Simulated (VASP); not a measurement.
# GaH₃S: training a force field on the fly along a reaction coordinate

GaH₃S, molecule in box, 5 atoms in the cell. PBE, machine-learned force field trained on the fly; PAW potentials S, Ga, H (PBE set).

## Input

INCAR.step1:
```
SYSTEM = GaH3S
PREC = Normal
ENCUT = 260
EDIFF = 1E-5
LREAL = .FALSE.
ALGO = Fast
NELMIN = 4
NELM = 100
ISYM = 0
ISMEAR = 0
SIGMA = 0.05
LWAVE = .FALSE.
LCHARG = .FALSE.
IBRION = 0
ISIF = 2
TEBEG = 300
POTIM = 0.7
RANDOM_SEED = 382601 0 0
MDALGO = 1
ANDERSEN_PROB = 0.1
NSW = 160
INCREM = 0.0
ML_LMLFF = .TRUE.
ML_MODE = train
ML_CTIFOR = 1E-6
ML_WTSIF = 1E-10
ML_NMDINT = 1
ML_ICRITERIA = 0
```

INCAR.step2:
```
SYSTEM = GaH3S
PREC = Normal
ENCUT = 260
EDIFF = 1E-5
LREAL = .FALSE.
ALGO = Fast
NELMIN = 4
NELM = 100
ISYM = 0
ISMEAR = 0
SIGMA = 0.05
LWAVE = .FALSE.
LCHARG = .FALSE.
IBRION = 0
ISIF = 2
TEBEG = 390
POTIM = 0.7
RANDOM_SEED = 145639 0 0
MDALGO = 1
ANDERSEN_PROB = 0.1
NSW = 4000
INCREM = 0.0015707963
ML_LMLFF = .TRUE.
ML_MODE = train
ML_CTIFOR = 0.02
ML_WTSIF = 1E-10
ML_NMDINT = 2
```

INCAR.step3, as INCAR.step2 but for:
```
- RANDOM_SEED = 145639 0 0
- INCREM = 0.0015707963
+ RANDOM_SEED = 86208 0 0
+ INCREM = -0.0015707963
```

INCAR.step4:
```
SYSTEM = GaH3S
PREC = Normal
ENCUT = 260
EDIFF = 1E-5
LREAL = .FALSE.
ALGO = Fast
NELMIN = 4
NELM = 100
ISYM = 0
ISMEAR = 0
SIGMA = 0.05
LWAVE = .FALSE.
LCHARG = .FALSE.
ML_LMLFF = .TRUE.
ML_MODE = refit
```

INCAR.step5:
```
SYSTEM = GaH3S
PREC = Normal
ENCUT = 260
ISYM = 0
ISMEAR = 0
SIGMA = 0.05
LWAVE = .FALSE.
LCHARG = .FALSE.
ML_LMLFF = .TRUE.
ML_MODE = run
NWRITE = 0
IBRION = 0
ISIF = 2
TEBEG = 300
POTIM = 0.7
RANDOM_SEED = 567750 0 0
MDALGO = 1
ANDERSEN_PROB = 0.014
NSW = 3600
ML_OUTBLOCK = 10
LBLUEOUT = .TRUE.
INCREM = 0.0017453293
```

INCAR.step6:
```
SYSTEM = GaH3S
PREC = Normal
ENCUT = 260
ISYM = 0
ISMEAR = 0
SIGMA = 0.05
LWAVE = .FALSE.
LCHARG = .FALSE.
ML_LMLFF = .TRUE.
ML_MODE = run
NWRITE = 2
IBRION = -1
NSW = 0
```

INCAR.step7:
```
SYSTEM = GaH3S
PREC = Normal
ENCUT = 260
EDIFF = 1E-5
LREAL = .FALSE.
ALGO = Fast
NELMIN = 4
NELM = 100
ISYM = 0
ISMEAR = 0
SIGMA = 0.05
LWAVE = .FALSE.
LCHARG = .FALSE.
```

KPOINTS:
```
k-points
0
Gamma
  1 1 1
```

ICONST:
```
T 3 1 2 4 0
```

POSCAR.step1:
```
GaH3S
1.0
    9.0000000000      0.0000000000      0.0000000000
    0.0000000000      9.0000000000      0.0000000000
    0.0000000000      0.0000000000      9.0000000000
S Ga H
1 1 3
Direct
    0.5291888900      0.3346833300      0.5751888900
    0.4882666600      0.5442944400      0.4565444500
    0.6652777800      0.3730055600      0.6228444500
    0.3347222200      0.5553277700      0.3771555500
    0.6123555500      0.6653166700      0.4593888900
```

POSCAR.step6:
```
GaH3S
   1.00000000000000
     9.0000000000000000    0.0000000000000000    0.0000000000000000
     0.0000000000000000    9.0000000000000000    0.0000000000000000
     0.0000000000000000    0.0000000000000000    9.0000000000000000
  S               Ga              H
     1     1     3
Direct
  0.5175812500    0.3754385300    0.6298829800
  0.4939343000    0.5254982200    0.4322645800
  0.6318616300    0.4467513200    0.6917891700
  0.3305951700    0.5480268200    0.3536031500
  0.6269437600    0.6025448600    0.3530413100
```

POSCAR.step8:
```
GaH3S
   1.00000000000000
     9.0000000000000000    0.0000000000000000    0.0000000000000000
     0.0000000000000000    9.0000000000000000    0.0000000000000000
     0.0000000000000000    0.0000000000000000    9.0000000000000000
  S               Ga              H
     1     1     3
Direct
  0.5566913200    0.5557569400    0.6463274000
  0.4800010400    0.4457822300    0.4245097400
  0.4032644300    0.5629007600    0.6729023500
  0.3068720400    0.4338032000    0.4131040800
  0.5966293400    0.3765664700    0.3258110500
```

Commands (each step's output is kept before the next begins):
```
cat potpaw_PBE.64/S/POTCAR potpaw_PBE.64/Ga/POTCAR potpaw_PBE.64/H/POTCAR > POTCAR
cp INCAR.step1 INCAR
cp POSCAR.step1 POSCAR
mpirun -np 4 vasp_gam > vasp.out
cp ML_ABN ../ML_AB
cp CONTCAR POSCAR
cp ../ML_AB ML_AB
cp INCAR.step2 INCAR
mpirun -np 4 vasp_gam > vasp.out
cp ML_ABN ../ML_AB
cp CONTCAR POSCAR
cp ../ML_AB ML_AB
cp INCAR.step3 INCAR
mpirun -np 4 vasp_gam > vasp.out
cp ML_ABN ../ML_AB
cp ML_FFN ../ML_FF.bayes
cp CONTCAR POSCAR
cp ../ML_AB ML_AB
cp INCAR.step4 INCAR
mpirun -np 4 vasp_gam > vasp.out
cp ML_FFN ../ML_FF
cp ../ML_FF ML_FF
cp INCAR.step5 INCAR
mpirun -np 4 vasp_gam > vasp.out
cp XDATCAR ../XDATCAR.path
# POSCAR: frame 29 of ../XDATCAR.path
cp INCAR.step6 INCAR
cp POSCAR.step6 POSCAR
mpirun -np 4 vasp_gam > vasp.out
rm ML_AB
# POSCAR: frame 29 of ../XDATCAR.path
cp INCAR.step7 INCAR
mpirun -np 4 vasp_gam > vasp.out
# POSCAR: frame 180 of ../XDATCAR.path
cp INCAR.step6 INCAR
cp POSCAR.step8 POSCAR
mpirun -np 4 vasp_gam > vasp.out
# POSCAR: frame 180 of ../XDATCAR.path
cp INCAR.step7 INCAR
mpirun -np 4 vasp_gam > vasp.out
```

## Result

- Force error of the fit (eV/Å): 0.031
- Energy error of the fit (eV/atom): 0.0022
- Barrier of the first pass (eV): 0.46

The training runs are MD at 300 to 390 K, 5.7 ps in all.

Reaction coordinate: torsion H3-S1-Ga2-H4.

Between a frame near the start and one halfway, the force field gives -0.046 eV and DFT -0.013 eV.

So the force field is off by 0.03 eV there.

ICONST:
```
T 3 1 2 4 0
```

ML_LOGFILE.step1:
```
# STATUS This line describes the overall status of each step.
# STATUS
# STATUS nstep ..... MD time step or input structure counter
# STATUS state ..... One-word description of step action
# STATUS             - "accurate"  (1) : Errors are low, force field is used
# STATUS             - "threshold" (2) : Errors exceeded threshold, structure is sampled from ab initio
# STATUS             - "learning"  (3) : Stored configurations are used for training force field
# STATUS             - "critical"  (4) : Errors are high, ab initio sampling and learning is enforced
# STATUS             - "predict"   (5) : Force field is used in prediction mode only, no error checking
# STATUS             - "predfast"  (6) : Prediction mode only, no error checking, no error estimates
# STATUS             - "interval"  (7) : Errors exceeded threshold, but too close to last sampling (ML_NMDINT)
# STATUS is ........ Integer representation of above one-word description (integer in parenthesis)
# STATUS doabin .... Perform ab initio calculation (T/F)
# STATUS iff ....... Force field available (T/F, False after startup hints to possible convergence problems)
[... 34 lines left out ...]
BEEF                  157   4.19600696E-06   2.45635043E-03   1.22327487E-03   1.00000000E-06   2.06169183E-02   1.21151035E-02
BEEF                  158   4.09093703E-06   2.52273893E-03   1.24535687E-03   1.00000000E-06   1.95377606E-02   1.17890851E-02
BEEF                  159   4.12951888E-06   2.64757453E-03   1.29311696E-03   1.00000000E-06   1.89163027E-02   1.16851933E-02
BEEF                  160   4.34918344E-06   2.74669198E-03   1.35010940E-03   1.00000000E-06   1.86516558E-02   1.16820301E-02
ERR                   157   4.64842595E-05   4.74253395E-03   1.31119195E+00
ERR                   158   4.62899492E-05   4.73019827E-03   1.31893966E+00
ERR                   159   4.66381364E-05   4.77503194E-03   1.32391170E+00
ERR                   160   4.67375824E-05   4.79354317E-03   1.32325236E+00
```

ML_LOGFILE.step2:
```
# STATUS This line describes the overall status of each step.
# STATUS
# STATUS nstep ..... MD time step or input structure counter
# STATUS state ..... One-word description of step action
# STATUS             - "accurate"  (1) : Errors are low, force field is used
# STATUS             - "threshold" (2) : Errors exceeded threshold, structure is sampled from ab initio
# STATUS             - "learning"  (3) : Stored configurations are used for training force field
# STATUS             - "critical"  (4) : Errors are high, ab initio sampling and learning is enforced
# STATUS             - "predict"   (5) : Force field is used in prediction mode only, no error checking
# STATUS             - "predfast"  (6) : Prediction mode only, no error checking, no error estimates
# STATUS             - "interval"  (7) : Errors exceeded threshold, but too close to last sampling (ML_NMDINT)
# STATUS is ........ Integer representation of above one-word description (integer in parenthesis)
# STATUS doabin .... Perform ab initio calculation (T/F)
# STATUS iff ....... Force field available (T/F, False after startup hints to possible convergence problems)
[... 34 lines left out ...]
BEEF                 3997   1.55992152E-05   2.91389097E-03   1.48543719E-03   3.04150778E-03   4.66430707E-02   2.03971175E-02
BEEF                 3998   1.56002424E-05   2.91549293E-03   1.47123548E-03   3.04150778E-03   4.67753867E-02   2.04720268E-02
BEEF                 3999   1.55313972E-05   2.87942819E-03   1.44512422E-03   3.04150778E-03   4.66829721E-02   2.04453771E-02
BEEF                 4000   1.54416093E-05   2.82435835E-03   1.41979605E-03   3.04150778E-03   4.63716788E-02   2.03230061E-02
ERR                  3953   1.61670917E-04   5.32913946E-03   1.32785459E+00
ERR                  3957   1.61861394E-04   5.33568613E-03   1.32958726E+00
ERR                  3967   1.66149928E-04   5.32950366E-03   1.32823525E+00
ERR                  3982   1.65859558E-04   5.32025247E-03   1.32834064E+00
```

ML_LOGFILE.step3:
```
# STATUS This line describes the overall status of each step.
# STATUS
# STATUS nstep ..... MD time step or input structure counter
# STATUS state ..... One-word description of step action
# STATUS             - "accurate"  (1) : Errors are low, force field is used
# STATUS             - "threshold" (2) : Errors exceeded threshold, structure is sampled from ab initio
# STATUS             - "learning"  (3) : Stored configurations are used for training force field
# STATUS             - "critical"  (4) : Errors are high, ab initio sampling and learning is enforced
# STATUS             - "predict"   (5) : Force field is used in prediction mode only, no error checking
# STATUS             - "predfast"  (6) : Prediction mode only, no error checking, no error estimates
# STATUS             - "interval"  (7) : Errors exceeded threshold, but too close to last sampling (ML_NMDINT)
# STATUS is ........ Integer representation of above one-word description (integer in parenthesis)
# STATUS doabin .... Perform ab initio calculation (T/F)
# STATUS iff ....... Force field available (T/F, False after startup hints to possible convergence problems)
[... 31 lines left out ...]
SPRSC                4000      1122      1122 S        251       251 Ga       258       257 H        700       698
BEEF                 3997   1.85945768E-05   2.44880798E-03   1.31204266E-03   2.00000000E-02   1.51953310E-02   1.05932663E-02
BEEF                 3998   1.77225085E-05   2.33469865E-03   1.24816614E-03   2.00000000E-02   1.45799151E-02   1.00601923E-02
BEEF                 3999   1.76727379E-05   2.35555520E-03   1.25483323E-03   2.00000000E-02   1.44261048E-02   9.96383012E-03
BEEF                 4000   1.80202789E-05   2.43146057E-03   1.28392678E-03   2.00000000E-02   1.45714226E-02   1.00596986E-02
ERR                     0   1.66030049E-04   5.32104997E-03   1.32833409E+00
ERR                  4000   1.64099207E-04   5.44598955E-03   1.33228503E+00
```

ML_LOGFILE.step4:
```
# STATUS This line describes the overall status of each step.
# STATUS
# STATUS nstep ..... MD time step or input structure counter
# STATUS state ..... One-word description of step action
# STATUS             - "accurate"  (1) : Errors are low, force field is used
# STATUS             - "threshold" (2) : Errors exceeded threshold, structure is sampled from ab initio
# STATUS             - "learning"  (3) : Stored configurations are used for training force field
# STATUS             - "critical"  (4) : Errors are high, ab initio sampling and learning is enforced
# STATUS             - "predict"   (5) : Force field is used in prediction mode only, no error checking
# STATUS             - "predfast"  (6) : Prediction mode only, no error checking, no error estimates
# STATUS             - "interval"  (7) : Errors exceeded threshold, but too close to last sampling (ML_NMDINT)
# STATUS is ........ Integer representation of above one-word description (integer in parenthesis)
# STATUS doabin .... Perform ab initio calculation (T/F)
# STATUS iff ....... Force field available (T/F, False after startup hints to possible convergence problems)
[... 20 lines left out ...]
# BEEF bee_ave_stress ... Bayesian error estimate of stresses (average) (kB)
# BEEF              nstep       bee_energy    bee_max_force    bee_ave_force        threshold   bee_max_stress   bee_ave_stress
# BEEF                  2                3                4                5                6                7                8
# SPRSC This line shows the results of sparsification regarding the number
# SPRSC of reference structures and local reference configurations.
# SPRSC
STATUS                  0  learning  3      T      F         0         0
STATUS                  1  accurate  1      F      T         1         1
SPRSC                   0      1122      1122 S        251       251 Ga       257       257 H        698       698
ERR                     0   2.22355614E-03   3.06845904E-02   3.47260276E-01
```

Limits: the nuclei move classically; the refit leaves out ML_WTSIF, which the training sets, so it also fits the stress of the vacuum and its force errors grow; set it there too.

VASP 6.6.1 took 929 s on 4 cores (Intel Xeon 6975P-C (Granite Rapids)), a shared host.
